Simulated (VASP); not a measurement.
VASP runs on Ge (diamond) share one base input (PBE GGA, plane waves, VASP's PBE PAW potentials (set 64)) and change the settings named in each case.

### KPOINTS
```
K-points
0
Gamma
7 7 7
```

### INCAR
```
LREAL = .False.
LMAXMIX = 4   # l cut-off of mixed one-centre charges
ISIF = 2
EDIFF = 1E-7   # SCF stop (eV)
ISMEAR = 0
SYSTEM = Ge
SIGMA = 0.05   # width (eV)
ALGO = Normal   # blocked Davidson
LWAVE = .False.
NELM = 100   # most electronic steps
LCHARG = .False.
PREC = Accurate
GGA = PE
LASPH = .True.   # aspherical one-centre terms
ENCUT = 550   # plane-wave cut-off (eV)
```

### POSCAR
```
Ge
1
    0.0000000000     2.8290000000     2.8290000000
    2.8290000000     0.0000000000     2.8290000000
    2.8290000000     2.8290000000     0.0000000000
Ge
2
Direct
  0.0000000000   0.0000000000   0.0000000000
  0.2500000000   0.2500000000   0.2500000000
```

POTCAR, in this order: Ge_d (PBE.64 set). Program: vasp_std.

| change | P (GPa) | electronic steps |
|---|---|---|
| base run | 3.59 | 13 |
| LOPTICS = .TRUE., NBANDS = 15, NEDOS = 601 | 3.56 | 12 |
| LOPTICS = .TRUE., NBANDS = 16, NEDOS = 601 | 3.56 | 12 |
| LOPTICS = .TRUE., NBANDS = 18, NEDOS = 601 | 3.59 | 13 |
| LOPTICS = .TRUE., NBANDS = 22, NEDOS = 601 | 3.60 | 13 |
| LOPTICS = .TRUE., NBANDS = 30, NEDOS = 601 | 3.60 | 14 |
| LOPTICS = .TRUE., NBANDS = 46, NEDOS = 601 | 3.59 | 13 |
| LOPTICS = .TRUE., NBANDS = 78, NEDOS = 601 | 3.59 | 13 |
| LOPTICS = .TRUE., NBANDS = 142, NEDOS = 601 | 3.59 | 13 |

The compound is Ge in the diamond structure. The cell was not relaxed at this level. LOPTICS and additional empty bands serve the optical spectrum and don't change the converged ground-state pressure, so the spread from 3.56 to 3.60 GPa is numerical scatter, not a physical effect.
